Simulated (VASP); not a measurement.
# Ni(110): what the settings do to the work function, part 2 of 6

Wanted: the error that each setting leaves in the work function or ionisation potential of Ni(110).

VASP 6.6.1, plane waves and PAW; the level of theory is named at each step.

Still holding for the runs below: The magnetic state follows from one typed start and may not be the lowest.

So far, highest filled level below the vacuum (eV): step 2 (the base run) 4.51.

### 3. Another mesh, mesh points along a 2, k-mesh 2×3×1

Level of this step: PBE, spin-polarised from a ferromagnetic start; plane waves and PAW (Ni) (VASP).

The mesh decides how well the Fermi level or the band edge is found.

INCAR

```
SYSTEM = Ni
PREC = Normal
ENCUT = 350
EDIFF = 1E-06
NELM = 120
ISMEAR = 1
SIGMA = 0.1
LREAL = .FALSE.
ALGO = Normal
GGA = PE
NBANDS = 51
ISPIN = 2
MAGMOM = 1 1 1 1 1 1 1
LASPH = .TRUE.
LMAXMIX = 4
LORBIT = 11
LWAVE = .FALSE.
LCHARG = .FALSE.
NCORE = 4
IDIPOL = 3
LDIPOL = .TRUE.
DIPOL = 0.5 0.5 0.5
LVHAR = .TRUE.
LVACPOTAV = .TRUE.
```

POSCAR

```
Ni
1.0
    3.5200000000      0.0000000000      0.0000000000
    0.0000000000      2.4890158698      0.0000000000
    0.0000000000      0.0000000000     25.4670476093
Ni
7
Direct
    0.0000000000      0.0000000000      0.3533978551
    0.5000000000      0.5000000000      0.4022652367
    0.0000000000      0.0000000000      0.4511326184
    0.5000000000      0.5000000000      0.5000000000
    0.0000000000      0.0000000000      0.5488673816
    0.5000000000      0.5000000000      0.5977347633
    0.0000000000      0.0000000000      0.6466021449
```

KPOINTS

```
Automatic mesh
0
Gamma
2 3 1
0 0 0
```

PAW data sets: Ni (PBE family, release 64).

Launch:

```console
$ mpirun -np 4 vasp_std
```

The program printed:

```text
[banner, memory and clock lines left out]
running    4 mpi-ranks, on    1 nodes
 distrk:  each k-point on    4 cores,    1 groups
 distr:  one band on    4 cores,    1 groups

 POSCAR found type information on POSCAR Ni
 POSCAR found :  1 types and       7 ions
 LDA part: xc-table for (Slater+PW92), standard interpolation
 POSCAR, INCAR and KPOINTS ok, starting setup
 FFT: planning ... GRIDC
 FFT: planning ... GRID_SOFT
 FFT: planning ... GRID
 WAVECAR not read
 entering main loop
       N       E                     dE             d eps       ncg     rms          rms(c)
DAV:   1     0.435491931071E+03    0.43549E+03   -0.24966E+04   816   0.111E+03
DAV:   2    -0.978144827513E+01   -0.44527E+03   -0.42126E+03   819   0.286E+02
DAV:   3    -0.417915449271E+02   -0.32010E+02   -0.30152E+02   889   0.107E+02
DAV:   4    -0.423128401413E+02   -0.52130E+00   -0.52037E+00   933   0.158E+01
DAV:   5    -0.423270153539E+02   -0.14175E-01   -0.14175E-01  1266   0.153E+00    0.265E+01
DAV:   6    -0.509318677127E+02   -0.86049E+01   -0.71175E+01   921   0.148E+02    0.500E+01
DAV:   7    -0.440200847014E+02    0.69118E+01   -0.88343E+01   924   0.116E+02    0.365E+01
DAV:   8    -0.399757355553E+02    0.40443E+01   -0.25161E+01   998   0.814E+01    0.370E+01
DAV:   9    -0.370035786892E+02    0.29722E+01   -0.16237E+01  1025   0.631E+01    0.238E+01
DAV:  10    -0.390257022033E+02   -0.20221E+01   -0.11163E+01   980   0.643E+01    0.412E+01
DAV:  11    -0.354667852206E+02    0.35589E+01   -0.41698E+01   980   0.459E+01    0.143E+01
DAV:  12    -0.347366560925E+02    0.73013E+00   -0.19102E+00   965   0.226E+01    0.752E+00
DAV:  13    -0.348607525865E+02   -0.12410E+00   -0.61488E-01  1082   0.938E+00    0.977E+00
DAV:  14    -0.348278655019E+02    0.32887E-01   -0.16797E-01   838   0.469E+00    0.798E+00
DAV:  15    -0.348586376573E+02   -0.30772E-01   -0.10068E-01   841   0.329E+00    0.829E+00
DAV:  16    -0.348413746391E+02    0.17263E-01   -0.15108E-01   923   0.521E+00    0.862E+00
DAV:  17    -0.347808117445E+02    0.60563E-01   -0.61778E-02  1039   0.519E+00    0.437E+00
DAV:  18    -0.347565715324E+02    0.24240E-01   -0.62350E-02  1286   0.356E+00    0.165E+00
DAV:  19    -0.347608857510E+02   -0.43142E-02   -0.13738E-02   873   0.928E-01    0.184E+00
DAV:  20    -0.347694134686E+02   -0.85277E-02   -0.24995E-03   925   0.866E-01    0.159E+00
DAV:  21    -0.347932980303E+02   -0.23885E-01   -0.34516E-03   930   0.789E-01    0.111E+00
DAV:  22    -0.348346237555E+02   -0.41326E-01   -0.71250E-03   844   0.815E-01    0.822E-01
DAV:  23    -0.348627464021E+02   -0.28123E-01   -0.32874E-03   888   0.875E-01    0.917E-01
DAV:  24    -0.349034366168E+02   -0.40690E-01   -0.66428E-03   892   0.110E+00    0.742E-01
DAV:  25    -0.349515022948E+02   -0.48066E-01   -0.74802E-03   880   0.664E-01    0.828E-01
DAV:  26    -0.349970507384E+02   -0.45548E-01   -0.61682E-03   837   0.394E-01    0.514E-01
DAV:  27    -0.350246477227E+02   -0.27597E-01   -0.43233E-03   864   0.379E-01    0.416E-01
DAV:  28    -0.350371746786E+02   -0.12527E-01   -0.21378E-03   851   0.259E-01    0.322E-01
DAV:  29    -0.350428716449E+02   -0.56970E-02   -0.47042E-04   852   0.181E-01    0.338E-01
DAV:  30    -0.350470383959E+02   -0.41668E-02   -0.26118E-04   858   0.196E-01    0.137E-01
[...]
DAV:  39    -0.350608000435E+02   -0.13092E-03   -0.29306E-06   676   0.128E-02    0.708E-03
DAV:  40    -0.350608736381E+02   -0.73595E-04   -0.13056E-06   633   0.928E-03    0.385E-03
DAV:  41    -0.350609371968E+02   -0.63559E-04   -0.11661E-06   628   0.641E-03    0.392E-03
DAV:  42    -0.350609643282E+02   -0.27131E-04   -0.33485E-07   595   0.352E-03    0.541E-03
DAV:  43    -0.350609737562E+02   -0.94280E-05   -0.80436E-08   562   0.275E-03    0.447E-03
DAV:  44    -0.350609863737E+02   -0.12618E-04   -0.12464E-07   567   0.270E-03    0.231E-03
DAV:  45    -0.350609925028E+02   -0.61291E-05   -0.45136E-08   576   0.161E-03    0.137E-03
DAV:  46    -0.350609986255E+02   -0.61226E-05   -0.29694E-08   570   0.111E-03    0.974E-04
DAV:  47    -0.350610028795E+02   -0.42540E-05   -0.17548E-08   562   0.125E-03    0.701E-04
DAV:  48    -0.350610059554E+02   -0.30759E-05   -0.18675E-08   563   0.951E-04    0.334E-04
DAV:  49    -0.350610069930E+02   -0.10376E-05   -0.67475E-09   539   0.640E-04    0.521E-04
DAV:  50    -0.350610076152E+02   -0.62216E-06   -0.36579E-09   530   0.778E-04
 [... a notice as in an earlier step ...]

   1 F= -.35061008E+02 E0= -.35061841E+02  d E =0.250070E-02  mag=     5.9366
```

Run time: 26 s. Hardware: 4 MPI ranks of Intel Xeon 6975P-C (Granite Rapids), shared host; peak memory 0.46 GiB; 81 s of CPU time.

Parts of OUTCAR (step 3):

```text
The static configuration has the point symmetry D_2h.

 Found      4 irreducible k-points:

   k-points           NKPTS =      4   k-points in BZ     NKDIM =      4   number of bands    NBANDS=     51

   NELECT =      70.0000    total number of electrons

 E-fermi :   0.2386

 spin component 1
 k-point     1 :       0.0000    0.0000    0.0000
  band No.  band energies     occupation
    ...
     35      -0.6142      1.00000
     36      -0.5731      1.00000
     37      -0.4800      1.00000
     38      -0.4256      1.00000
     39      -0.1823      1.00000
     40       1.3156     -0.00000
     41       3.2558      0.00000
     42       3.5434      0.00000
     43       4.4476      0.00000
     44       5.0418      0.00000
    ...

 k-point     2 :       0.5000    0.0000    0.0000
  band No.  band energies     occupation
    ...
     37      -0.5021      1.00000
     38      -0.4698      1.00000
     39      -0.4543      1.00000
     40      -0.2426      1.00000
     41       0.1079      1.03454
     42       0.4228     -0.01286
     43       2.1176     -0.00000
     44       2.4090      0.00000
     45       6.2074      0.00000
     46       6.6918      0.00000
    ...

 k-point     3 :       0.0000    0.3333    0.0000
  band No.  band energies     occupation
    ...
     34      -0.5416      1.00000
     35      -0.5389      1.00000
     36      -0.4814      1.00000
     37      -0.4560      1.00000
     38      -0.4288      1.00000
     39       1.2621     -0.00000
     40       3.3695      0.00000
     41       5.1941      0.00000
     42       5.2889      0.00000
     43       6.5370      0.00000
    ...

 k-point     4 :       0.5000    0.3333    0.0000
  band No.  band energies     occupation
    ...
     32      -0.7773      1.00000
     33      -0.7374      1.00000
     34      -0.6383      1.00000
     35      -0.5927      1.00000
     36       0.1765      0.92927
     37       0.3648     -0.03525
     38       1.2404     -0.00000
     39       1.5930     -0.00000
     40       2.6394      0.00000
     41       3.3326      0.00000
    ...

  Total       -3.0580465      1.1291350     -2.9917558      0.0000000      0.0000000      0.0000000
  in kB      -21.9586555      8.1078838    -21.4826469      0.0000000      0.0000000      0.0000000
  external PRESSURE =     -11.7778062 kB  Pullay stress =       0.0000000 kB

 POSITION                                       TOTAL-FORCE (eV/Angst)
 -----------------------------------------------------------------------------------
      0.00000      0.00000      9.00000        -0.000000     -0.000000      0.871625
      1.76000      1.24451     10.24451         0.000000      0.000000     -0.734065
      0.00000      0.00000     11.48902         0.000000      0.000000     -0.024978
      1.76000      1.24451     12.73352         0.000000      0.000000      0.000000
      0.00000      0.00000     13.97803        -0.000000      0.000000      0.024978
      1.76000      1.24451     15.22254         0.000000      0.000000      0.734065
      0.00000      0.00000     16.46705         0.000000      0.000000     -0.871625
 -----------------------------------------------------------------------------------
    total drift:                                0.000000      0.000000      0.000000

  FREE ENERGIE OF THE ION-ELECTRON SYSTEM (eV)
  ---------------------------------------------------
  free  energy   TOTEN  =       -35.0610076152 eV

  energy  without entropy=      -35.0635083157  energy(sigma->0) =      -35.06184118

 vacuum level on the upper side and lower side of the slab         4.783         4.783

 total charge
# of ion       s       p       d       tot
------------------------------------------
    1        0.468   0.314   8.275   9.057
    2        0.503   0.476   8.260   9.238
    3        0.506   0.512   8.270   9.288
    4        0.510   0.505   8.275   9.291
    5        0.506   0.512   8.270   9.288
    6        0.503   0.476   8.260   9.238
    7        0.468   0.314   8.275   9.057
--------------------------------------------------
tot          3.463   3.108  57.886  64.457

 magnetization (x)
# of ion       s       p       d       tot
------------------------------------------
    1        0.001  -0.007   0.925   0.918
    2       -0.006  -0.017   0.871   0.848
    3       -0.001  -0.015   0.840   0.824
    4       -0.006  -0.014   0.813   0.793
    5       -0.001  -0.015   0.840   0.824
    6       -0.006  -0.017   0.871   0.848
    7        0.001  -0.007   0.925   0.918
--------------------------------------------------
tot         -0.020  -0.092   6.084   5.972

[... 7 parts as in an earlier step ...]

[... 6 further parts left out ...]
```

This step gave:

```yaml
electronic_cycles: 50
free_energy_toten: -35.06 eV
energy_at_zero_smearing: -35.06 eV
fermi_energy: 0.2386 eV
moment_of_the_cell_from_the_last_line_of_the_log: 5.937 μB
vacuum_levels: 4.783, 4.783 eV
work_functions_of_the_upper_and_lower_face: 4.544, 4.544 eV
highest_filled_level_below_the_vacuum: 4.544 eV
```

Spin moment in the PAW sphere by atom:

| atom | spin moment in the PAW sphere (μB) |
| --- | --- |
| Ni1 | 0.918 |
| Ni2 | 0.848 |
| Ni3 | 0.824 |
| Ni4 | 0.793 |
| Ni5 | 0.824 |
| Ni6 | 0.848 |
| Ni7 | 0.918 |

Force by atom:

| atom | x (eV/Å) | y (eV/Å) | z (eV/Å) | size |
| --- | --- | --- | --- | --- |
| Ni1 | 0.000 | 0.000 | 0.872 | 0.872 |
| Ni2 | 0.000 | 0.000 | -0.734 | 0.734 |
| Ni3 | 0.000 | 0.000 | -0.025 | 0.025 |
| Ni4 | 0.000 | 0.000 | 0.000 | 0.000 |
| Ni5 | 0.000 | 0.000 | 0.025 | 0.025 |
| Ni6 | 0.000 | 0.000 | 0.734 | 0.734 |
| Ni7 | 0.000 | 0.000 | -0.872 | 0.872 |

Against the base run its depth below the vacuum changes by +0.04 eV and the energy by +100.0 meV an atom.

### 4. Another mesh, mesh points along a 4, k-mesh 4×6×1

INCAR, as its differences from that of step 3:

```diff
@@ -18,3 +18,4 @@
 LCHARG = .FALSE.
-NCORE = 4
+KPAR = 2
+NCORE = 2
 IDIPOL = 3
```

POSCAR is that of step 3.

KPOINTS

```
Automatic mesh
0
Gamma
4 6 1
0 0 0
```

Launch:

```console
$ mpirun -np 4 vasp_std
```

The program printed:

```text
[banner, memory and clock lines left out]
running    4 mpi-ranks, on    1 nodes
[...]
LDA part: xc-table for (Slater+PW92), standard interpolation
 POSCAR, INCAR and KPOINTS ok, starting setup
[...]
entering main loop
       N       E                     dE             d eps       ncg     rms          rms(c)
DAV:   1     0.436922860908E+03    0.43692E+03   -0.24785E+04  2456   0.111E+03
DAV:   2    -0.924205438808E+01   -0.44616E+03   -0.42248E+03  2470   0.286E+02
DAV:   3    -0.417901271650E+02   -0.32548E+02   -0.30737E+02  2643   0.107E+02
DAV:   4    -0.423468163851E+02   -0.55669E+00   -0.55557E+00  2707   0.163E+01
[...]
DAV:  44    -0.357836705625E+02   -0.32700E-05   -0.30590E-08  1644   0.152E-03    0.127E-03
DAV:  45    -0.357836719402E+02   -0.13776E-05   -0.12289E-08  1554   0.966E-04    0.854E-04
DAV:  46    -0.357836724624E+02   -0.52221E-06   -0.46752E-09  1566   0.828E-04
 [... a notice as in an earlier step ...]

   1 F= -.35783672E+02 E0= -.35784952E+02  d E =0.383742E-02  mag=     4.7525
```

Run time: 45 s. Hardware: 4 MPI ranks; peak memory 0.73 GiB.

From OUTCAR (step 4):

```text
  Total       -3.9270741     -3.1378025     -2.0531619     -0.0000000      0.0000000      0.0000000
  in kB      -28.1988083    -22.5313522    -14.7429653     -0.0000000      0.0000000      0.0000000
  external PRESSURE =     -21.8243753 kB  Pullay stress =       0.0000000 kB

 POSITION                                       TOTAL-FORCE (eV/Angst)
 -----------------------------------------------------------------------------------
      0.00000      0.00000      9.00000        -0.000000     -0.000000      0.637694
      1.76000      1.24451     10.24451         0.000000     -0.000000     -0.500410
      0.00000      0.00000     11.48902         0.000000     -0.000000     -0.170281
      1.76000      1.24451     12.73352         0.000000     -0.000000      0.000000
      0.00000      0.00000     13.97803         0.000000      0.000000      0.170281
      1.76000      1.24451     15.22254         0.000000     -0.000000      0.500410
      0.00000      0.00000     16.46705         0.000000     -0.000000     -0.637694
 -----------------------------------------------------------------------------------
    total drift:                                0.000000      0.000000      0.000000

  FREE ENERGIE OF THE ION-ELECTRON SYSTEM (eV)
  ---------------------------------------------------
  free  energy   TOTEN  =       -35.7836724624 eV

  energy  without entropy=      -35.7875098838  energy(sigma->0) =      -35.78495160

 magnetization (x)
# of ion       s       p       d       tot
------------------------------------------
    1        0.001  -0.015   0.776   0.761
    2       -0.008  -0.026   0.706   0.672
    3       -0.008  -0.027   0.708   0.674
    4       -0.008  -0.026   0.644   0.609
    5       -0.008  -0.027   0.708   0.674
    6       -0.008  -0.026   0.706   0.672
    7        0.001  -0.015   0.776   0.761
--------------------------------------------------
tot         -0.037  -0.161   5.022   4.825

[... 1 part as in an earlier step ...]

[... 2 further parts left out ...]
[key lines of the parts left out:]
E-fermi :   0.2572
```

Against the base run its depth below the vacuum changes by +0.04 eV and the energy by -3.3 meV an atom.

### 5. Another mesh, mesh points along a 10, k-mesh 10×15×1

INCAR, as its differences from that of step 4:

```diff
@@ -18,4 +18,3 @@
 LCHARG = .FALSE.
-KPAR = 2
-NCORE = 2
+KPAR = 4
 IDIPOL = 3
```

POSCAR is that of step 4.

KPOINTS

```
Automatic mesh
0
Gamma
10 15 1
0 0 0
```

Launch:

```console
$ mpirun -np 4 vasp_std
```

The program printed:

```text
[... set-up lines as in an earlier step ...]
 entering main loop
       N       E                     dE             d eps       ncg     rms          rms(c)
DAV:   1     0.433471520392E+03    0.43347E+03   -0.24703E+04  9824   0.111E+03
DAV:   2    -0.996034680187E+01   -0.44343E+03   -0.41981E+03  9849   0.286E+02
DAV:   3    -0.418003876744E+02   -0.31840E+02   -0.30202E+02 10619   0.107E+02
DAV:   4    -0.423264465236E+02   -0.52606E+00   -0.52505E+00 10964   0.158E+01
[...]
DAV:  41    -0.357547735055E+02   -0.15609E-05   -0.23107E-08  6504   0.132E-03    0.160E-03
DAV:  42    -0.357547752071E+02   -0.17016E-05   -0.17513E-08  6647   0.940E-04    0.179E-03
DAV:  43    -0.357547759362E+02   -0.72915E-06   -0.99021E-09  6585   0.968E-04
 [... a notice as in an earlier step ...]

   1 F= -.35754776E+02 E0= -.35755098E+02  d E =0.965367E-03  mag=     4.8284
```

Elapsed: 1.8 min, on 4 MPI ranks; peak memory 1.8 GiB; 6.4 min of CPU time.

OUTCAR, selected parts (step 5):

```text
  Total       -3.6327787     -3.1382509     -2.2516633      0.0000000      0.0000000      0.0000000
  in kB      -26.0855862    -22.5345723    -16.1683277      0.0000000      0.0000000      0.0000000
  external PRESSURE =     -21.5961621 kB  Pullay stress =       0.0000000 kB

 POSITION                                       TOTAL-FORCE (eV/Angst)
 -----------------------------------------------------------------------------------
      0.00000      0.00000      9.00000        -0.000000      0.000000      0.632177
      1.76000      1.24451     10.24451         0.000000     -0.000000     -0.473707
      0.00000      0.00000     11.48902         0.000000      0.000000     -0.127734
      1.76000      1.24451     12.73352         0.000000     -0.000000      0.000000
      0.00000      0.00000     13.97803         0.000000     -0.000000      0.127734
      1.76000      1.24451     15.22254         0.000000     -0.000000      0.473707
      0.00000      0.00000     16.46705        -0.000000     -0.000000     -0.632177
 -----------------------------------------------------------------------------------
    total drift:                                0.000000      0.000000      0.000000

  FREE ENERGIE OF THE ION-ELECTRON SYSTEM (eV)
  ---------------------------------------------------
  free  energy   TOTEN  =       -35.7547759362 eV

  energy  without entropy=      -35.7557413036  energy(sigma->0) =      -35.75509773

 magnetization (x)
# of ion       s       p       d       tot
------------------------------------------
    1        0.000  -0.016   0.783   0.767
    2       -0.007  -0.026   0.720   0.687
    3       -0.007  -0.026   0.715   0.682
    4       -0.007  -0.025   0.662   0.631
    5       -0.007  -0.026   0.715   0.682
    6       -0.007  -0.026   0.720   0.687
    7        0.000  -0.016   0.783   0.767
--------------------------------------------------
tot         -0.034  -0.160   5.098   4.904

[... 1 part as in an earlier step ...]

[... 2 further parts left out ...]
[key lines of the parts left out:]
E-fermi :   0.2685
```

Against the base run its depth below the vacuum changes by +0.02 eV and the energy by +1.0 meV an atom.

### 6. Side by side

Times are for 4 MPI ranks of Intel Xeon 6975P-C (Granite Rapids), shared host. The series side by side:

| no. | mesh points along a | highest filled level below the vacuum (eV) | energy at zero smearing (eV) | time | memory (GiB) |
| --- | --- | --- | --- | --- | --- |
| 1 | 2 | 4.544 | -35.06 | 26 s | 0.46 |
| 2 | 4 | 4.543 | -35.78 | 45 s | 0.73 |
| 3 | 10 | 4.527 | -35.76 | 1.8 min | 1.8 |

(Continued in part 3 of 6.)

[Lines on the potential files, build, host, timing and source positions are cut from VASP's logs without a mark.]

[Logs are printed without paths, hosts, clocks, repeated set-up lines and the standing remarks that a program may print on its own settings, such as how far it seeks lower states.]

[Hosts, paths, dates, database ids (printed as entryN), source tags and the programs' standing remarks are cut or masked in the printed files.]

[Runs that stopped without an error message from VASP are left out.]

[In band tables of VASP the shares of atoms and orbitals are scaled to a sum of 1 inside the atoms' spheres.]
